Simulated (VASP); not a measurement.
OSZICAR of a VASP run on Y (atoms displaced from the space group 194 structure):

OSZICAR:
```
       N       E                     dE             d eps       ncg     rms          rms(c)
DAV:   1     0.139840924353E+03    0.13984E+03   -0.14025E+04    68   0.761E+02
DAV:   2    -0.118447629379E+02   -0.15169E+03   -0.14947E+03    62   0.221E+02
DAV:   3    -0.314487692260E+02   -0.19604E+02   -0.19359E+02    88   0.430E+01
DAV:   4    -0.322975987082E+02   -0.84883E+00   -0.84638E+00    80   0.102E+01
DAV:   5    -0.323104195230E+02   -0.12821E-01   -0.12791E-01    80   0.122E+00    0.714E+01
DAV:   6    -0.315105075236E+02    0.79991E+00   -0.13199E+00    56   0.670E+00    0.456E+01
DAV:   7    -0.321771526549E+02   -0.66665E+00   -0.11175E+01    72   0.111E+01    0.914E+00
DAV:   8    -0.315080802903E+02    0.66907E+00   -0.10607E+00    64   0.449E+00    0.132E+01
DAV:   9    -0.314453561042E+02    0.62724E-01   -0.50738E-01    72   0.198E+00    0.782E+00
DAV:  10    -0.314321080689E+02    0.13248E-01   -0.15329E-01    80   0.126E+00    0.434E+00
DAV:  11    -0.314430657547E+02   -0.10958E-01   -0.62306E-02    72   0.733E-01    0.379E+00
DAV:  12    -0.314447835129E+02   -0.17178E-02   -0.35593E-02    64   0.706E-01    0.367E+00
DAV:  13    -0.314412556444E+02    0.35279E-02   -0.11833E-01    72   0.123E+00    0.200E+00
DAV:  14    -0.314400288140E+02    0.12268E-02   -0.85642E-03    64   0.298E-01    0.122E+00
DAV:  15    -0.314397200661E+02    0.30875E-03   -0.14962E-03    56   0.111E-01
   1 F= -.31439720E+02 E0= -.31422121E+02  d E =-.527964E-01
```

Problem. Which electronic solver shows in the log?

Solution. It is blocked Davidson (ALGO = Normal, or the opening steps of other solvers). The INCAR had ALGO = Normal.

Problem. The run used ENCUT = 180 eV, EDIFF = 1E-03 and a 1×1×1 Γ-centred mesh for a cell of 4 atoms. Can the final energy be trusted as converged?

Solution. Only the electronic loop is converged: it met its threshold. The energy itself can't be trusted, since a single k-point is far too coarse for a metal in so small a cell, and the cutoff of 180 eV is low. The run had EDIFF = 1E-03, NELM = 100 (PBE GGA, plane waves, VASP's PBE PAW potentials (set 64)).

The structure was generated: Y was put into an ordered model structure, which need not be its known phase. The cell was not relaxed at this level, atoms are displaced from their ideal sites. The k-mesh is coarse (spacing up to 2.00 per Å, 2π included), so the numbers aren't converged in it. The run is one of a series of settings (EDIFF = 1E-03, ENCUT = 180, KPOINTS 1×1×1 Γ-centred mesh against the base run), some of them coarse on purpose.
